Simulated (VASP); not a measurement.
Output of a VASP run:

File OSZICAR:
```
       N       E                     dE             d eps       ncg     rms          rms(c)
DAV:   1     0.612328804569E+02    0.61233E+02   -0.56116E+03   670   0.105E+03
DAV:   2    -0.542807068389E+01   -0.66661E+02   -0.63102E+02   919   0.278E+02
DAV:   3    -0.102972362295E+02   -0.48692E+01   -0.45690E+01  1061   0.589E+01
DAV:   4    -0.103881657522E+02   -0.90930E-01   -0.90641E-01  1016   0.590E+00
DAV:   5    -0.103889131754E+02   -0.74742E-03   -0.74442E-03   953   0.465E-01    0.195E+01
DAV:   6    -0.102830626177E+02    0.10585E+00   -0.27180E-01  1024   0.336E+00    0.123E+01
DAV:   7    -0.102929015308E+02   -0.98389E-02   -0.15389E-01  1073   0.272E+00    0.724E-01
DAV:   8    -0.102875208684E+02    0.53807E-02   -0.27006E-02  1021   0.119E+00    0.637E-02
DAV:   9    -0.102876005799E+02   -0.79711E-04   -0.51370E-04   818   0.195E-01    0.576E-02
DAV:  10    -0.102876271084E+02   -0.26529E-04   -0.48767E-05   962   0.655E-02    0.386E-02
DAV:  11    -0.102876269540E+02    0.15444E-06   -0.49162E-06  1062   0.194E-02    0.627E-03
DAV:  12    -0.102876272238E+02   -0.26981E-06   -0.59009E-07   967   0.750E-03    0.220E-03
DAV:  13    -0.102876271868E+02    0.36945E-07   -0.29935E-08   505   0.189E-03
   1 F= -.73370665E+01 E0= -.73370665E+01  d E =-.733707E+01
```

OUTCAR:
```
------------------------ aborting loop because EDIFF is reached ----------------------------------------
  FORCE on cell =-STRESS in cart. coord.  units (eV):
  Direction    XX          YY          ZZ          XY          YZ          ZX
  --------------------------------------------------------------------------------------
  Total        2.9529802      2.9529802      2.9529802     -0.0000000     -0.0000000      0.0000000
  in kB      100.0820010    100.0820010    100.0820010     -0.0000000     -0.0000000      0.0000000
  external PRESSURE =       0.0820010 kB  Pullay stress =     100.0000000 kB
  volume of cell :       47.27
      direct lattice vectors                 reciprocal lattice vectors
     0.000000000  2.869866635  2.869866635    -0.174224124  0.174224124  0.174224124
     2.869866635  0.000000000  2.869866635     0.174224124 -0.174224124  0.174224124
     2.869866635  2.869866635  0.000000000     0.174224124  0.174224124 -0.174224124
  FREE ENERGIE OF THE ION-ELECTRON SYSTEM (eV)
  ---------------------------------------------------
  free  energy   TOTEN  =       -10.2876271868 eV

  energy  without entropy=      -10.2876271868  energy(sigma->0) =      -10.28762719
  enthalpy is  TOTEN    =        -7.3370664517 eV   P V=        2.9505607351

 reached required accuracy - stopping structural energy minimisation
```
(Selected blocks of OUTCAR.)

POSCAR:
```
EuSe
1
    0.0000000000     2.8698666347     2.8698666347
    2.8698666347     0.0000000000     2.8698666347
    2.8698666347     2.8698666347     0.0000000000
Eu Se
1 1
Direct
  1.0000000000   0.0000000000   0.0000000000
  0.5000000000   0.5000000000   0.5000000000
```

Reconstruct the remaining input files.

One answer among several that fit: the input of the run itself, PBEsol GGA, plane waves, VASP's PBE PAW potentials (set 64).

**INCAR**
```
# general
SYSTEM =EuSe
PREC   =Accurate
ENCUT  =480   # plane-wave cut-off (eV)
LREAL  =.False.   # projection in real space or not
LASPH  =.True.

# electronic loop
EDIFF  =1E-7
NELM   =100   # most electronic steps
ALGO   =Normal   # blocked Davidson
LMAXMIX=6

# smearing
ISMEAR =0   # Gaussian
SIGMA  =0.05   # width (eV)

# functional
GGA    =PS

# ions
IBRION =2   # conjugate gradients
NSW    =40   # most ionic steps
ISIF   =3   # ions, shape and volume
EDIFFG =-0.01   # ionic stop
PSTRESS=100   # kbar

# output
LWAVE  =.False.
LCHARG =.False.
```

KPOINTS:
```
Automatic mesh
0
Gamma
8 8 8
0 0 0
```

POTCAR, in this order: Eu_2 Se (PBE.64 set). Program: vasp_std.

The 4f electrons are frozen in the core of the lanthanide potential, so 4f levels, which can set the real gap, and their magnetism are missing.

The structure comes from a computed database's EuSe entry (Fm-3m); how it stands against other phases isn't given here. It was relaxed first under an external pressure of 10 GPa.
